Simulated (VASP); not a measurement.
# AsRu (Fm-3m) in VASP: notebook

The runs below take AsRu through single point, with r2SCAN, LDA, PBE.

Program: VASP 6.6.1. These are calculated values, not measurements. Logs are shortened: lines on timing, memory, paths and dates and some standing lists are left out, and cuts for length are marked.

**1. The cell of the first run**

The structure is cubic, space group Fm-3m (No. 225). The conventional cell has a = 5.042 Å, b = 5.042 Å, c = 5.042 Å, α = 90.00°, β = 90.00°, γ = 90.00°. Within 3.3 Å of Ru (site symmetry m-3m) lie 6 As at 2.52 Å. As (site symmetry m-3m) has 6 Ru at 2.52 Å within 3.3 Å.

**2. Single point, r2SCAN (16.02 Å³/atom)**

Input file POSCAR:

```
AsRu
1.0
    0.0000000000      2.5209143974      2.5209143974
    2.5209143974      0.0000000000      2.5209143974
    2.5209143974      2.5209143974      0.0000000000
Ru As
1 1
Direct
    0.5000000000      0.5000000000      0.5000000000
    0.0000000000      0.0000000000      0.0000000000
```

Input file INCAR.step1:

```
SYSTEM = AsRu
PREC = Accurate
ENCUT = 550
ISMEAR = 0
SIGMA = 0.05
LREAL = .False.
LASPH = .True.
NELM = 120
NBANDS = 16
GGA = PE
ALGO = Normal
EDIFF = 1E-5
LWAVE = .True.
LCHARG = .False.
GGA_COMPAT = .False.
```

Input file INCAR.step2:

```
SYSTEM = AsRu
PREC = Accurate
ENCUT = 550
EDIFF = 1E-6
ISMEAR = 0
SIGMA = 0.05
LREAL = .False.
LASPH = .True.
NELM = 120
ALGO = Normal
ISIF = 2
LWAVE = .False.
LCHARG = .False.
METAGGA = R2SCAN
LMIXTAU = .True.
NBANDS = 16
ISTART = 1
GGA_COMPAT = .False.
```

Input file KPOINTS:

```
Automatic mesh
0
Gamma
  12 12 12
  0 0 0
```

Potentials or basis: VASP PAW PBE potentials, release 64 (Ru_pv, As).

On the command line:

```console
$ cat potpaw_PBE.64/Ru_pv/POTCAR potpaw_PBE.64/As/POTCAR > POTCAR
$ cp INCAR.step1 INCAR
$ mpirun -np 1 vasp_std > vasp.out
$ cp INCAR.step2 INCAR
$ mpirun -np 1 vasp_std > vasp.out
```

OUTCAR:

```text
SYSTEM = AsRu
   PREC = Accurate
   ENCUT = 550
   EDIFF = 1E-6
   ISMEAR = 0
   LREAL = .False.
   LASPH = .True.
   NELM = 120
   ISIF = 2
   METAGGA = R2SCAN
   ISTART = 1

 ion  position               nearest neighbor table
   1  0.500  0.500  0.500-   2 2.52   2 2.52   2 2.52   2 2.52   2 2.52   2 2.52
   2  0.000  0.000  0.000-   1 2.52   1 2.52   1 2.52   1 2.52   1 2.52   1 2.52

  LATTYP: Found a face centered cubic cell.
 ALAT       =     5.0418287948

  Lattice vectors:

 A1 = (   0.0000000000,   2.5209143974,   2.5209143974)
 A2 = (   2.5209143974,   0.0000000000,   2.5209143974)
 A3 = (   2.5209143974,   2.5209143974,   0.0000000000)

Analysis of symmetry for initial positions (statically):
=====================================================================
 Subroutine PRICEL returns:
 Original cell was already a primitive cell.

 Routine SETGRP: Setting up the symmetry group for a
 face centered cubic supercell.

 Subroutine GETGRP returns: Found 48 space group operations
 (whereof 48 operations were pure point group operations)
 out of a pool of 48 trial point group operations.

The static configuration has the point symmetry O_h .

Analysis of symmetry for dynamics (positions and initial velocities):
=====================================================================
 Subroutine PRICEL returns:
 Original cell was already a primitive cell.

 Routine SETGRP: Setting up the symmetry group for a
 face centered cubic supercell.

 Subroutine GETGRP returns: Found 48 space group operations
 (whereof 48 operations were pure point group operations)
 out of a pool of 48 trial point group operations.

The dynamic configuration has the point symmetry O_h .

 Subroutine INISYM returns: Found 48 space group operations
 (whereof 48 operations are pure point group operations),
 and found     1 'primitive' translations

----------------------------------------------------------------------------------------

                                     Primitive cell

  volume of cell :      32.0409

  direct lattice vectors                    reciprocal lattice vectors
     0.000000000  2.520914397  2.520914397    -0.198340729  0.198340729  0.198340729
     2.520914397  0.000000000  2.520914397     0.198340729 -0.198340729  0.198340729
     2.520914397  2.520914397  0.000000000     0.198340729  0.198340729 -0.198340729

  length of vectors
     3.565111330  3.565111330  3.565111330     0.343536220  0.343536220  0.343536220

  position of ions in fractional coordinates (direct lattice)
     0.500000000  0.500000000  0.500000000
     0.000000000  0.000000000  0.000000000

  ion indices of the primitive-cell ions
   primitive index   ion index
                 1           1
                 2           2

----------------------------------------------------------------------------------------

 KPOINTS: Automatic mesh

Automatic generation of k-mesh.
 Grid dimensions read from file:
 generate k-points for:   12   12   12

 Generating k-lattice:

  Cartesian coordinates                     Fractional coordinates (reciprocal lattice)
    -0.016528394  0.016528394  0.016528394     0.083333333  0.000000000  0.000000000
     0.016528394 -0.016528394  0.016528394     0.000000000  0.083333333  0.000000000
     0.016528394  0.016528394 -0.016528394     0.000000000  0.000000000  0.083333333

  Length of vectors
     0.028628018  0.028628018  0.028628018

  Shift w.r.t. Gamma in fractional coordinates (k-lattice)
     0.000000000  0.000000000  0.000000000

 Subroutine IBZKPT returns following result:
 ===========================================

 Found     72 irreducible k-points:

 Following reciprocal coordinates:
            Coordinates               Weight
  0.000000  0.000000  0.000000      1.000000
  0.083333  0.000000  0.000000      8.000000
  0.166667  0.000000  0.000000      8.000000
  0.250000  0.000000  0.000000      8.000000
  0.333333  0.000000  0.000000      8.000000
  0.416667  0.000000  0.000000      8.000000
[... 16 lines left out ...]
  0.500000  0.166667  0.000000     24.000000
 -0.416667  0.166667  0.000000     24.000000
 [... further k-points ...]
   k-points           NKPTS =     72   k-points in BZ     NKDIM =     72   number of bands    NBANDS=     16
   number of dos      NEDOS =    301   number of ions     NIONS =      2
   total plane-waves  NPLWV =  21952
   dimension x,y,z NGX =    28 NGY =   28 NGZ =   28
   dimension x,y,z NGXF=    56 NGYF=   56 NGZF=   56
   ions per type =               1   1
   NGX,Y,Z   is equivalent  to a cutoff of  13.06, 13.06, 13.06 a.u.
   NGXF,Y,Z  is equivalent  to a cutoff of  26.11, 26.11, 26.11 a.u.
 SYSTEM =  AsRu
   PREC   = accura    normal or accurate (medium, high low for compatibility)
   ISTART =      1    job   : 0-new  1-cont  2-samecut
   ICHARG =      0    charge: 1-file 2-atom 10-const
   ISPIN  =      1    spin polarized calculation?
   LNONCOLLINEAR =      F non collinear calculations
   LSORBIT =      F    spin-orbit coupling
   LASPH  =      T    aspherical Exc in radial PAW
   ENCUT  =  550.0 eV  40.42 Ry    6.36 a.u.   6.82  6.82  6.82*2*pi/ulx,y,z
   NELM   =    120;   NELMIN=  2; NELMDL=  0     # of ELM steps
   EDIFF  = 0.1E-05   stopping-criterion for ELM
   LREAL  =      F    real-space projection
   EDIFFG = 0.1E-04   stopping-criterion for IOM
   NSW    =      0    number of steps for IOM
   IBRION =     -1    ionic relax: 0-MD 1-quasi-New 2-CG
   NFREE  =      0    steps in history (QN), initial steepest desc. (CG)
   ISIF   =      2    stress and relaxation
   ISYM   =      2    0-nonsym 1-usesym 2-fastsym
   POTIM  = 0.5000    time-step for ionic-motion
   TEBEG  =    0.0;   TEEND  =   0.0 temperature during run
   PSTRESS=    0.0 pullay stress
   NELECT =      19.0000    total number of electrons
   NUPDOWN=      -1.0000    fix difference up-down
   EMIN   =  10.00;   EMAX   =-10.00  energy-range for DOS
   EFERMI =   0.00;   METHOD = LEGACY
   ISMEAR =     0;   SIGMA  =   0.05  broadening in eV -4-tet -1-fermi 0-gaus
   EFERMI_NEDOS =   21; number of points for ismear=-14 and -15
   IALGO  =     38    algorithm
   IMIX   =      4    mixing-type and parameters
     AMIX     =   0.40;   BMIX     =  1.00
     AMIX_MAG =   1.60;   BMIX_MAG =  1.00
  volume/ion in A,a.u.               =      16.02       108.11
  Fermi-wavevector in a.u.,A,eV,Ry     =   1.375386  2.599103 25.737960  1.891687
  Thomas-Fermi vector in A             =   2.500726
   LORBIT       =      0    0 simple, 1 ext, 2 COOP (PROOUT), +10 PAW based schemes
   METAGGA = R2SCAN    functional components
   LHFCALC =     F    Hartree Fock is set to
   AEXX    =    0.0000 exact exchange contribution
   IVDW    =     0    specifies the selected vdW correction
   LEPSILON=     F    determine dielectric tensor
   LRPA    =     F    only Hartree local field effects (RPA)
 non-spin polarized calculation
 Gauss-broadening in eV      SIGMA  =   0.05
  energy-cutoff  :      550.00
  volume of cell :       32.04
 maximum number of plane-waves:       960
   NGX = 13   NGY = 13   NGZ = 13

 number of electron      19.0000005 magnetization

 Free energy of the ion-electron system (eV)
  ---------------------------------------------------
  ext. energy  EPLUGINS =         0.00000000
  ---------------------------------------------------
  free energy    TOTEN  =       -39.51849424 eV

  energy without entropy =      -39.51096286  energy(sigma->0) =      -39.51472855

 E-fermi :   9.1269     XC(G=0): -12.9000

 val. band max:        9.1246424125   @ k =  -0.4167   0.3333   0.1667
 cond. band min:       9.1281954298   @ k =   0.4167   0.0000   0.0000
 fundamental gap:      0.0035530173
 Fermi energy:         9.1268918762

 k-point     1 :       0.0000    0.0000    0.0000
  band No.  band energies     occupation
      1     -34.5447      2.00000
      2     -34.5447      2.00000
      3     -34.5447      2.00000
      4      -5.2228      2.00000
      5       6.6695      2.00000
      6       6.6695      2.00000
[... 8 lines left out ...]
     15      19.4500      0.00000
     16      22.4498      0.00000

 k-point     2 :       0.0833    0.0000    0.0000
  band No.  band energies     occupation
      1     -34.5494      2.00000
      2     -34.5451      2.00000
      3     -34.5451      2.00000
      4      -5.1046      2.00000
      5       6.4200      2.00000
      6       6.5476      2.00000
[... 8 lines left out ...]
     15      19.3493      0.00000
     16      22.2060      0.00000

 k-point     3 :       0.1667    0.0000    0.0000
  band No.  band energies     occupation
      1     -34.5623      2.00000
      2     -34.5461      2.00000
      3     -34.5461      2.00000
      4      -4.7591      2.00000
      5       5.6412      2.00000
      6       5.8836      2.00000
[... 8 lines left out ...]
     15      19.3432      0.00000
     16      21.3188      0.00000

 k-point     4 :       0.2500    0.0000    0.0000
  band No.  band energies     occupation
      1     -34.5799      2.00000
      2     -34.5474      2.00000
      3     -34.5474      2.00000
      4      -4.2167      2.00000
      5       4.4684      2.00000
      6       5.2180      2.00000
[... 8 lines left out ...]
     15      19.9819      0.00000
     16      19.9819      0.00000
[... 324 lines left out ...]
 k-point    22 :       0.4167    0.1667    0.0000
  band No.  band energies     occupation
      1     -34.5991      2.00000
      2     -34.5574      2.00000
      3     -34.5561      2.00000
      4      -3.2139      2.00000
      5       2.9553      2.00000
      6       4.5217      2.00000
[... 8 lines left out ...]
     15      19.2920      0.00000
     16      20.0469      0.00000

 k-point    23 :       0.5000    0.1667    0.0000
  band No.  band energies     occupation
      1     -34.6071      2.00000
      2     -34.5608      2.00000
      3     -34.5552      2.00000
      4      -2.7632      2.00000
      5       2.4026      2.00000
      6       4.2646      2.00000
[... 8 lines left out ...]
     15      19.2920      0.00000
     16      19.6075      0.00000

 k-point    24 :      -0.4167    0.1667    0.0000
  band No.  band energies     occupation
      1     -34.6078      2.00000
      2     -34.5634      2.00000
      3     -34.5530      2.00000
      4      -2.6595      2.00000
      5       2.2539      2.00000
      6       4.2877      2.00000
[... 8 lines left out ...]
     15      19.1707      0.00000
     16      19.2919      0.00000

 [... further k-points ...]

------------------------ aborting loop because EDIFF is reached ----------------------------------------

  FORCE on cell =-STRESS in cart. coord.  units (eV):
  Direction    XX          YY          ZZ          XY          YZ          ZX
  --------------------------------------------------------------------------------------
  -------------------------------------------------------------------------------------
  Total        0.0517881      0.0517881      0.0517881      0.0000000     -0.0000000     -0.0000000
  in kB        2.5896231      2.5896231      2.5896231      0.0000000     -0.0000000     -0.0000000
  external PRESSURE =       2.5896231 kB  Pullay stress =       0.0000000 kB

 VOLUME and BASIS-vectors are now :
 -----------------------------------------------------------------------------
  energy-cutoff  :      550.00
  volume of cell :       32.04
      direct lattice vectors                 reciprocal lattice vectors
     0.000000000  2.520914397  2.520914397    -0.198340729  0.198340729  0.198340729
     2.520914397  0.000000000  2.520914397     0.198340729 -0.198340729  0.198340729
     2.520914397  2.520914397  0.000000000     0.198340729  0.198340729 -0.198340729

 POSITION                                       TOTAL-FORCE (eV/Angst)
 -----------------------------------------------------------------------------------
      2.52091      2.52091      2.52091        -0.000000     -0.000000     -0.000000
      0.00000      0.00000      0.00000         0.000000      0.000000      0.000000
 -----------------------------------------------------------------------------------
    total drift:                                0.000000      0.000000      0.000000

  FREE ENERGIE OF THE ION-ELECTRON SYSTEM (eV)
  ---------------------------------------------------
  free  energy   TOTEN  =       -39.5184942378 eV

  energy  without entropy=      -39.5109628596  energy(sigma->0) =      -39.51472855
```

Run time: 3.7 min. Hardware: 1 thread of Intel Xeon (Emerald Rapids), shared host; peak memory 0.19 GiB.

Results:

| Quantity | Value |
| --- | --- |
| Free energy | -39.5185 eV |
| Pressure | 0.3 GPa |
| Band gap on the k mesh | zero (an odd number of electrons rules out a gap without spin polarisation) |

Caveat: the PAW data sets were made with another functional, which shifts forces and pressure a little; an odd number of electrons without spin polarisation forces a metal; a magnetic or distorted state may lie lower.

(Continued in part 2 of 2.)

The gap in the log of VASP goes by the Fermi energy; the results here count the filled bands.